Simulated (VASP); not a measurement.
# SiF (chair sheet) in VASP: notebook

One slab, SiF (chair sheet), is run at these levels: r2SCAN; tasks: single point.

Program: VASP 6.6.1. These are calculated values, not measurements. Logs are shortened: lines on timing, memory, paths and dates and some standing lists are left out, and cuts for length are marked.

## 1. The structure

The cell holds a slab with vacuum, 4 atoms: a = 3.927 Å, b = 3.927 Å, c = 19.927 Å, α = 90.00°, β = 90.00°, γ = 120.00°.

## 2. Single point, r2SCAN

The input, POSCAR:

```
SiF
1.0
    3.9270695495      0.0000000000      0.0000000000
   -1.9635347747      3.4009419923      0.0000000000
    0.0000000000      0.0000000000     19.9268000000
Si F
2 2
Direct
    0.3333333333      0.6666666667      0.4822143802
    0.6666666667      0.3333333333      0.5177856198
    0.3333333333      0.6666666667      0.4014686940
    0.6666666667      0.3333333333      0.5985313060
```

The input, INCAR.step1:

```
ALGO = Normal ; DIPOL = 0.5 0.5 0.500
EDIFF = 1E-4 ; ENCUT = 520
GGA = PE ; IDIPOL = 3
ISMEAR = -1 ; LASPH = True
LCHARG = False ; LDIPOL = True
LREAL = False ; LWAVE = True
NBANDS = 19 ; NELM = 100
PREC = Accurate ; SIGMA = 0.02
```

The input, INCAR.step2:

```
ALGO = Normal ; DIPOL = 0.5 0.5 0.500
EDIFF = 1E-6 ; ENCUT = 520
IDIPOL = 3 ; ISIF = 2
ISMEAR = -1 ; ISTART = 1
LASPH = True ; LCHARG = False
LDIPOL = True ; LMIXTAU = True
LREAL = False ; LWAVE = False
METAGGA = R2SCAN ; NBANDS = 19
NELM = 100 ; PREC = Accurate
SIGMA = 0.02
```

The input, KPOINTS:

```
k-points
0
Gamma
  12 12 1
```

Potentials or basis: VASP PAW PBE potentials, release 64 (Si, F).

Run with:

```console
$ cat potpaw_PBE.64/Si/POTCAR potpaw_PBE.64/F/POTCAR > POTCAR
$ cp INCAR.step1 INCAR
$ mpirun -np 1 vasp_std > vasp.out
$ cp INCAR.step2 INCAR
$ mpirun -np 1 vasp_std > vasp.out
```

OUTCAR:

```text
EDIFF = 1E-6
   ENCUT = 520
   ISIF = 2
   ISMEAR = -1
   ISTART = 1
   LASPH = True
   LREAL = False
   METAGGA = R2SCAN
   NELM = 100
   PREC = Accurate

 ion  position               nearest neighbor table
   1  0.333  0.667  0.482-   3 1.61   2 2.38   2 2.38   2 2.38
   2  0.667  0.333  0.518-   4 1.61   1 2.38   1 2.38   1 2.38
   3  0.333  0.667  0.401-   1 1.61
   4  0.667  0.333  0.599-   2 1.61

  LATTYP: Found a hexagonal cell.
 ALAT       =     3.9270695495
 C/A-ratio  =     5.0742162187

  Lattice vectors:

 A1 = (   3.9270695495,   0.0000000000,   0.0000000000)
 A2 = (  -1.9635347747,   3.4009419923,   0.0000000000)
 A3 = (   0.0000000000,   0.0000000000,  19.9268000000)

Analysis of symmetry for initial positions (statically):
=====================================================================
 Subroutine PRICEL returns:
 Original cell was already a primitive cell.

 Routine SETGRP: Setting up the symmetry group for a
 hexagonal supercell.

 Subroutine GETGRP returns: Found 12 space group operations
 (whereof 12 operations were pure point group operations)
 out of a pool of 24 trial point group operations.

The static configuration has the point symmetry D_3d.

Analysis of symmetry for dynamics (positions and initial velocities):
=====================================================================
 Subroutine PRICEL returns:
 Original cell was already a primitive cell.

 Routine SETGRP: Setting up the symmetry group for a
 hexagonal supercell.

 Subroutine GETGRP returns: Found 12 space group operations
 (whereof 12 operations were pure point group operations)
 out of a pool of 24 trial point group operations.

The dynamic configuration has the point symmetry D_3d.

 Subroutine INISYM returns: Found 12 space group operations
 (whereof 12 operations are pure point group operations),
 and found     1 'primitive' translations

----------------------------------------------------------------------------------------

                                     Primitive cell

  volume of cell :     266.1371

  direct lattice vectors                    reciprocal lattice vectors
     3.927069550  0.000000000  0.000000000     0.254642804  0.147018091  0.000000000
    -1.963534775  3.400941992  0.000000000     0.000000000  0.294036182  0.000000000
[... 89 lines left out ...]
   ISIF   =      2    stress and relaxation
   ISYM   =      2    0-nonsym 1-usesym 2-fastsym
   POTIM  = 0.5000    time-step for ionic-motion
   TEBEG  =    0.0;   TEEND  =   0.0 temperature during run
   PSTRESS=    0.0 pullay stress
   NELECT =      22.0000    total number of electrons
   NUPDOWN=      -1.0000    fix difference up-down
   EMIN   =  10.00;   EMAX   =-10.00  energy-range for DOS
   EFERMI =   0.00;   METHOD = LEGACY
   ISMEAR =    -1;   SIGMA  =   0.02  broadening in eV -4-tet -1-fermi 0-gaus
   EFERMI_NEDOS =   21; number of points for ismear=-14 and -15
   IALGO  =     38    algorithm
   IMIX   =      4    mixing-type and parameters
     AMIX     =   0.40;   BMIX     =  1.00
     AMIX_MAG =   1.60;   BMIX_MAG =  1.00
  volume/ion in A,a.u.               =      66.53       449.00
  Fermi-wavevector in a.u.,A,eV,Ry     =   0.713150  1.347657  6.919682  0.508582
  Thomas-Fermi vector in A             =   1.800712
   LORBIT       =      0    0 simple, 1 ext, 2 COOP (PROOUT), +10 PAW based schemes
   METAGGA = R2SCAN    functional components
   LHFCALC =     F    Hartree Fock is set to
   AEXX    =    0.0000 exact exchange contribution
   IVDW    =     0    specifies the selected vdW correction
   LEPSILON=     F    determine dielectric tensor
   LRPA    =     F    only Hartree local field effects (RPA)
 non-spin polarized calculation
  energy-cutoff  :      520.00
  volume of cell :      266.14
 maximum number of plane-waves:      7209
 NGX is ok and might be reduce to    30
   NGX = 15   NGY = 15   NGZ = 75

 dipolmoment           0.000000      0.000000      0.000000 electrons x Angstroem

 number of electron      22.0000000 magnetization

 dipolmoment           0.000000      0.000000     -0.000000 electrons x Angstroem

 Free energy of the ion-electron system (eV)
  ---------------------------------------------------
  ext. energy  EPLUGINS =         0.00000000
  ---------------------------------------------------
  free energy    TOTEN  =       -30.76432844 eV

  energy without entropy =      -30.76432844  energy(sigma->0) =      -30.76432844

 E-fermi :  -3.7663     XC(G=0):  -2.5904

 val. band max:       -4.2174194842   @ k =   0.0000   0.0000   0.0000
 cond. band min:      -3.3830926341   @ k =   0.0000   0.0000   0.0000
 fundamental gap:      0.8343268501
 Fermi energy:        -3.7662690314

 k-point     1 :       0.0000    0.0000    0.0000
  band No.  band energies     occupation
      1     -30.3342      2.00000
      2     -30.3095      2.00000
      3     -14.9919      2.00000
      4     -11.8700      2.00000
      5     -10.4106      2.00000
      6      -9.8579      2.00000
[... 395 lines left out ...]
      6     -10.5320      2.00000
[... 11 lines left out ...]
     18       6.2771      0.00000
     19       6.2773      0.00000

------------------------ aborting loop because EDIFF is reached ----------------------------------------

 vacuum level on the upper side and lower side of the slab       (xc-potential included)        -0.020        -0.020

  FORCE on cell =-STRESS in cart. coord.  units (eV):
  Direction    XX          YY          ZZ          XY          YZ          ZX
  --------------------------------------------------------------------------------------
  -------------------------------------------------------------------------------------
  Total       -0.1189159     -0.1189159      0.6567158     -0.0000000     -0.0000000      0.0000000
  in kB       -0.7158881     -0.7158881      3.9535085     -0.0000000     -0.0000000      0.0000000
  external PRESSURE =       0.8405775 kB  Pullay stress =       0.0000000 kB

 VOLUME and BASIS-vectors are now :
 -----------------------------------------------------------------------------
  energy-cutoff  :      520.00
  volume of cell :      266.14
      direct lattice vectors                 reciprocal lattice vectors
     3.927069550  0.000000000  0.000000000     0.254642804  0.147018091  0.000000000
    -1.963534775  3.400941992  0.000000000     0.000000000  0.294036182  0.000000000
     0.000000000  0.000000000 19.926800000     0.000000000  0.000000000  0.050183672

 POSITION                                       TOTAL-FORCE (eV/Angst)
 -----------------------------------------------------------------------------------
     -0.00000      2.26729      9.60899        -0.000000      0.000000      0.242628
      1.96353      1.13365     10.31781         0.000000     -0.000000     -0.242628
     -0.00000      2.26729      7.99999        -0.000000      0.000000     -0.239557
      1.96353      1.13365     11.92681         0.000000     -0.000000      0.239557
 -----------------------------------------------------------------------------------
    total drift:                                0.000000      0.000000     -0.000000

  FREE ENERGIE OF THE ION-ELECTRON SYSTEM (eV)
  ---------------------------------------------------
  free  energy   TOTEN  =       -30.7643284446 eV

  energy  without entropy=      -30.7643284445  energy(sigma->0) =      -30.76432844

 vacuum level on the upper side and lower side of the slab         2.354         2.354
```

It took 9.2 min on 1 thread of Intel Xeon Platinum 8259CL at 2.50GHz (Skylake/Cascade Lake), shared host; peak memory 0.41 GiB.

Results:

| Item | Value |
| --- | --- |
| Free energy | -30.7643 eV |
| Largest force | 0.243 eV/Å |
| Band gap on the k mesh | 0.83 eV, direct |

Forces in eV/Å, atoms in the order of the input:
```
Si   0.000  0.000  0.243
Si   0.000  0.000 -0.243
F    0.000  0.000 -0.240
F    0.000  0.000  0.240
```

Caveat: the PAW data sets were made with another functional, which shifts forces and pressure a little. r2SCAN opens gaps a little over a GGA but as a rule still falls short of measured ones.

## 3. Single point, r2SCAN (plane stretched by 1.03, PAW files)

Changes to POSCAR since step 2:

```diff
@@ -2,4 +2,4 @@
 1.0
-    3.9270695495      0.0000000000      0.0000000000
-   -1.9635347747      3.4009419923      0.0000000000
+    4.0448816360      0.0000000000      0.0000000000
+   -2.0224408180      3.5029702520      0.0000000000
     0.0000000000      0.0000000000     19.9268000000
```

The input, INCAR.step1:

```
SYSTEM = SiF
PREC = Accurate
ENCUT = 520
ISMEAR = -1
SIGMA = 0.02
LREAL = .False.
LASPH = .True.
NELM = 100
LDIPOL = .True.
IDIPOL = 3
DIPOL = 0.5 0.5 0.500
NBANDS = 19
GGA = PE
ALGO = Normal
EDIFF = 1E-4
LWAVE = .True.
LCHARG = .False.
```

The input, INCAR.step2:

```
SYSTEM = SiF
PREC = Accurate
ENCUT = 520
EDIFF = 1E-6
ISMEAR = -1
SIGMA = 0.02
LREAL = .False.
LASPH = .True.
NELM = 100
ALGO = Normal
ISIF = 2
LWAVE = .False.
LCHARG = .True.
LDIPOL = .True.
IDIPOL = 3
DIPOL = 0.5 0.5 0.500
METAGGA = R2SCAN
LMIXTAU = .True.
LELF = .True.
LVHAR = .True.
LVACPOTAV = .True.
NBANDS = 19
ISTART = 1
```

The input, KPOINTS:

```
regular mesh
0
Gamma
  12 12 1
  0 0 0
```

Potentials or basis: VASP PAW PBE potentials, release 64 (Si, F).

Run with:

```console
$ cat potpaw_PBE.64/Si/POTCAR potpaw_PBE.64/F/POTCAR > POTCAR
$ cp INCAR.step1 INCAR
$ mpirun -np 1 vasp_std > vasp.out
$ cp INCAR.step2 INCAR
$ mpirun -np 1 vasp_std > vasp.out
```

Wall time 9.1 min (1 thread of Intel Xeon Platinum 8259CL at 2.50GHz (Skylake/Cascade Lake), shared host); peak memory 0.42 GiB.

It converged, with:

```
Free energy                            : -30.7087 eV
Largest force                          : 0.533 eV/Å
Band gap on the k mesh                 : 0.94 eV, direct
Ionisation potential of the upper face : 6.55 eV
```

Forces in eV/Å, atoms in the order of the input:
```
Si   0.000  0.000  0.533
Si   0.000  0.000 -0.533
F    0.000  0.000 -0.202
F    0.000  0.000  0.202
```

Levels at points of the mesh, in eV from the valence-band top:
```
           k point  band 9  band 10  band 11  band 12  band 13  band 14
(0.00, 0.00, 0.00)   -5.50     0.00     0.00     0.94     3.89     3.92
(0.50, 0.00, 0.00)   -5.02    -4.15    -1.12     1.90     4.39     5.17
```

Caveat: the PAW data sets were made with another functional, which shifts forces and pressure a little.
